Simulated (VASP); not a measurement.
Method: LDA (Ceperley-Alder, Perdew-Zunger), VASP's LDA PAW potentials (set 64) (plane waves; VASP 6.6.1).

The input files of a VASP run:

**POSCAR**
```
BAs
1.0
  4.8325459209   0.0000000000   0.0000000000
  0.0000000000   3.4226102116   0.0000000000
  0.0000000000   0.0000000000   3.3018122042
B As
2 2
Cart
  0.0000000000   0.0000000000   0.0000000000
  2.4162729605   1.7113051058   1.6509061021
  1.2081364802   0.0000000000   1.6509061021
  3.6244094407   1.7113051058   0.0000000000
```

KPOINTS:
```
Automatic mesh
0
Gamma
5 7 7
0 0 0
```

**INCAR**
```
SYSTEM=BAs
PREC=Accurate; ENCUT=620; LREAL=.FALSE.
LASPH=.TRUE.
EDIFF=1E-6; NELM=100; ALGO=Normal
LMAXMIX=4
ISMEAR=0; SIGMA=0.05
IBRION=2; NSW=30; ISIF=3
EDIFFG=-0.01
LWAVE=.FALSE.; LCHARG=.FALSE.
LATTICE_CONSTRAINTS=.FALSE. .FALSE. .TRUE.
```

POTCAR, in this order: B As (LDA.64 set). Program: vasp_std.

Output of the run:

OUTCAR:
```
 ion  position               nearest neighbor table
   1  0.000  0.000  0.000-   3 2.05   3 2.05   4 2.09   4 2.09
   2  0.500  0.500  0.500-   4 2.05   4 2.05   3 2.09   3 2.09
   3  0.250  0.000  0.500-   1 2.05   1 2.05   2 2.09   2 2.09
   4  0.750  0.500  0.000-   2 2.05   2 2.05   1 2.09   1 2.09
  LATTYP: Found a simple orthorhombic cell.
 ALAT       =     3.3018122042
 B/A-ratio  =     1.0365853658
 C/A-ratio  =     1.4636041125
 Subroutine PRICEL returns following result:
  LATTYP: Found a body centered orthorhombic cell.
 ALAT       =     3.3018122042
 B/A-ratio  =     1.0365853658
 C/A-ratio  =     1.4636041125
 Subroutine GETGRP returns: Found  4 space group operations
The static configuration has the point symmetry C_2v.
The dynamic configuration has the point symmetry C_2v.
 Subroutine INISYM returns: Found  4 space group operations
 Subroutine IBZKPT returns following result:
 Found     48 irreducible k-points:

 Following reciprocal coordinates:
            Coordinates               Weight
  0.000000  0.000000  0.000000      1.000000
  0.200000  0.000000  0.000000      2.000000
  0.400000  0.000000  0.000000      2.000000
  0.000000  0.142857  0.000000      2.000000
  0.200000  0.142857  0.000000      4.000000
  0.400000  0.142857  0.000000      4.000000
  0.000000  0.285714  0.000000      2.000000
  0.200000  0.285714  0.000000      4.000000
  0.400000  0.285714  0.000000      4.000000
  0.000000  0.428571  0.000000      2.000000
  0.200000  0.428571  0.000000      4.000000
  0.400000  0.428571  0.000000      4.000000
  0.000000  0.000000  0.142857      2.000000
  0.200000  0.000000  0.142857      4.000000
  0.400000  0.000000  0.142857      4.000000
  0.000000  0.142857  0.142857      4.000000
  0.200000  0.142857  0.142857      8.000000
...
```

**OSZICAR**
```
       N       E                     dE             d eps       ncg     rms          rms(c)
DAV:   1     0.514151986054E+02    0.51415E+02   -0.77595E+03  1152   0.135E+03
DAV:   2    -0.236069792164E+02   -0.75022E+02   -0.69490E+02  1592   0.187E+02
DAV:   3    -0.271988647828E+02   -0.35919E+01   -0.35633E+01  1528   0.435E+01
DAV:   4    -0.272369999777E+02   -0.38135E-01   -0.38041E-01  1440   0.454E+00
DAV:   5    -0.272377417158E+02   -0.74174E-03   -0.74125E-03  1472   0.521E-01    0.709E+00
DAV:   6    -0.259766956623E+02    0.12610E+01   -0.25342E+00  1408   0.956E+00    0.342E+00
DAV:   7    -0.258205294540E+02    0.15617E+00   -0.38410E-01  1616   0.386E+00    0.120E+00
DAV:   8    -0.257940419343E+02    0.26488E-01   -0.40156E-02  1356   0.139E+00    0.182E-01
DAV:   9    -0.257938938971E+02    0.14804E-03   -0.18066E-03  1476   0.329E-01    0.676E-02
DAV:  10    -0.257939103162E+02   -0.16419E-04   -0.38163E-04  1368   0.112E-01    0.303E-02
DAV:  11    -0.257939014122E+02    0.89039E-05   -0.47609E-05  1492   0.502E-02    0.145E-02
DAV:  12    -0.257939013231E+02    0.89123E-07   -0.27789E-06  1308   0.118E-02
   1 F= -.25793901E+02 E0= -.25793901E+02  d E =-.257939E+02
       N       E                     dE             d eps       ncg     rms          rms(c)
DAV:   1    -0.258073965541E+02   -0.13495E-01   -0.11361E+00  1312   0.804E+00    0.563E-01
DAV:   2    -0.258019822291E+02    0.54143E-02   -0.54802E-02  1392   0.177E+00    0.359E-01
DAV:   3    -0.257972133177E+02    0.47689E-02   -0.88067E-03  1412   0.666E-01    0.713E-02
DAV:   4    -0.257971391111E+02    0.74207E-04   -0.11102E-03  1388   0.235E-01    0.521E-02
DAV:   5    -0.257971212845E+02    0.17827E-04   -0.50547E-05  1532   0.462E-02    0.178E-02
DAV:   6    -0.257971200983E+02    0.11862E-05   -0.36055E-06  1304   0.142E-02    0.640E-03
DAV:   7    -0.257971199257E+02    0.17264E-06   -0.46036E-07   772   0.520E-03
   2 F= -.25797120E+02 E0= -.25797120E+02  d E =-.321860E-02
       N       E                     dE             d eps       ncg     rms          rms(c)
DAV:   1    -0.258054081259E+02   -0.82880E-02   -0.23541E-01  1320   0.366E+00    0.258E-01
DAV:   2    -0.258042612755E+02    0.11469E-02   -0.10840E-02  1376   0.797E-01    0.158E-01
DAV:   3    -0.258032872316E+02    0.97404E-03   -0.19327E-03  1432   0.314E-01    0.290E-02
DAV:   4    -0.258032835161E+02    0.37155E-05   -0.21974E-04  1348   0.106E-01    0.255E-02
DAV:   5    -0.258032798037E+02    0.37124E-05   -0.10374E-05  1504   0.205E-02    0.889E-03
DAV:   6    -0.258032795568E+02    0.24683E-06   -0.68261E-07   764   0.653E-03
   3 F= -.25803280E+02 E0= -.25803280E+02  d E =-.937823E-02
       N       E                     dE             d eps       ncg     rms          rms(c)
DAV:   1    -0.258034426887E+02   -0.16289E-03   -0.50722E-03  1268   0.571E-01    0.294E-02
DAV:   2    -0.258034171595E+02    0.25529E-04   -0.12940E-04  1444   0.808E-02    0.189E-02
DAV:   3    -0.258034036802E+02    0.13479E-04   -0.28621E-05  1356   0.354E-02    0.503E-03
DAV:   4    -0.258034034794E+02    0.20080E-06   -0.22313E-06  1232   0.112E-02
   4 F= -.25803403E+02 E0= -.25803403E+02  d E =-.123923E-03
```

OUTCAR:
```
------------------------ aborting loop because EDIFF is reached ----------------------------------------
  FORCE on cell =-STRESS in cart. coord.  units (eV):
  Direction    XX          YY          ZZ          XY          YZ          ZX
  --------------------------------------------------------------------------------------
  Total       -2.1855722     -2.6125369     -0.0056424      0.0000000      0.0000000      0.0000000
  in kB      -63.4611078    -75.8586174     -0.1638344      0.0000000      0.0000000      0.0000000
  external PRESSURE =     -46.4945199 kB  Pullay stress =       0.0000000 kB
  volume of cell :       55.18
      direct lattice vectors                 reciprocal lattice vectors
     4.832545921  0.000000000  0.000000000     0.206930263  0.000000000  0.000000000
     0.000000000  3.422610212  0.000000000     0.000000000  0.292174667  0.000000000
     0.000000000  0.000000000  3.336066167     0.000000000  0.000000000  0.299754246
  FREE ENERGIE OF THE ION-ELECTRON SYSTEM (eV)
  ---------------------------------------------------
  free  energy   TOTEN  =       -25.8034034794 eV

  energy  without entropy=      -25.8034034794  energy(sigma->0) =      -25.80340348

 reached required accuracy - stopping structural energy minimisation
```
(Selected blocks of OUTCAR.)

### CONTCAR
```
BAs
   1.00000000000000
     4.8325459209000003    0.0000000000000000    0.0000000000000000
     0.0000000000000000    3.4226102115999999    0.0000000000000000
     0.0000000000000000    0.0000000000000000    3.3360661666833074
  B               As
     2     2
Direct
     0.9989717665481938    0.0000000000000000    1.0000000000000000
     0.4989717665481939    0.5000000000000000    0.5000000000000000
     0.2510282334518061    0.0000000000000000    0.5000000000000000
     0.7510282334518062    0.5000000000000000    0.0000000000000000
```

**OUTCAR**
```
 val. band max:        6.1560688504   @ k =   0.0000   0.0000   0.0000

 cond. band min:       7.1254474802   @ k =   0.0000   0.4286   0.4286


 Fermi energy:         6.3995383442

 k-point     1 :       0.0000    0.0000    0.0000
  band No.  band energies     occupation
      1      -9.2472      2.00000
      2      -5.2389      2.00000
      3      -2.3975      2.00000
      4       1.8748      2.00000
      5       2.2628      2.00000
      6       5.9386      2.00000
      7       5.9615      2.00000
      8       6.1561      2.00000
      9       7.2287      0.00000
     10       7.7721      0.00000
     11       9.0320      0.00000
     12       9.2249      0.00000

 k-point     2 :       0.2000    0.0000    0.0000
  band No.  band energies     occupation
      1      -9.0344      2.00000
      2      -6.1109      2.00000
      3      -1.2558      2.00000
      4       2.0975      2.00000
      5       2.4806      2.00000
      6       4.9499      2.00000
      7       5.1038      2.00000
      8       5.3753      2.00000
      9       7.1913      0.00000
     10       8.3488      0.00000
     11       8.7796      0.00000
     12      10.1373      0.00000

 k-point     3 :       0.4000    0.0000    0.0000
  band No.  band energies     occupation
      1      -8.4044      2.00000
      2      -7.3908      2.00000
      3       0.7946      2.00000
      4       2.7543      2.00000
      5       2.9740      2.00000
      6       3.1215      2.00000
      7       3.8022      2.00000
      8       4.1368      2.00000
      9       7.4447      0.00000
     10       8.0333      0.00000
     11       9.6651      0.00000
     12      11.2498      0.00000

 k-point     4 :       0.0000    0.1429    0.0000
  band No.  band energies     occupation
      1      -9.0329      2.00000
      2      -5.2160      2.00000
      3      -2.2539      2.00000
      4       0.9066      2.00000
      5       2.4517      2.00000
      6       4.4404      2.00000
...
```

The compound is BAs in the zinc blende structure. This cell is a film held at an in-plane strain of +2 % and +2 %. Symmetry was kept, so distortions that lower it aren't found.
